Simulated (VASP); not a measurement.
Computed with PBE GGA, VASP's PBE PAW potentials (set 64) (plane waves; VASP).

VASP ran on this input.

**POSCAR**
```
TlCl
1.0
  3.9168000000   0.0000000000   0.0000000000
  0.0000000000   3.9168000000   0.0000000000
  0.0000000000   0.0000000000   3.9168000000
Tl Cl
1 1
Direct
  0.0000000000   0.0000000000   0.0000000000
  0.5000000000   0.5000000000   0.5000000000
```

File KPOINTS:
```
Automatic mesh
0
Monkhorst-Pack
6 6 6
0 0 0
```

**INCAR**
```
ISIF=2
SIGMA=0.05   ! width (eV)
LMAXMIX=4
LREAL=F   ! projection in real space or not
GGA=PE
LCHARG=F
LWAVE=F
ISMEAR=0   ! Gaussian
LASPH=T
ALGO=Normal   ! blocked Davidson
ENCUT=400   ! plane-wave cut-off (eV)
PREC=Accurate
NELM=100   ! most electronic steps
EDIFF=1E-6
SYSTEM=TlCl
```

POTCAR, in this order: Tl_d Cl (PBE.64 set). Program: vasp_std.

Q: What will the output report for the number of irreducible k-points (NKPTS), number of bands (NBANDS), largest plane-wave count, number of space-group operations, FFT grid (NGX, NGY, NGZ)?

A: 
| Quantity | Value |
|---|---|
| number of irreducible k-points (NKPTS) | 10 |
| number of bands (NBANDS) | 14 |
| largest plane-wave count | 1101 |
| number of space-group operations | 48 |
| FFT grid (NGX, NGY, NGZ) | 28 × 28 × 28 |

The compound is TlCl in the CsCl type structure. The cell was not relaxed at this level. The run is one of a series of settings (KPOINTS 6×6×6 Monkhorst-Pack mesh against the base run), some of them coarse on purpose.
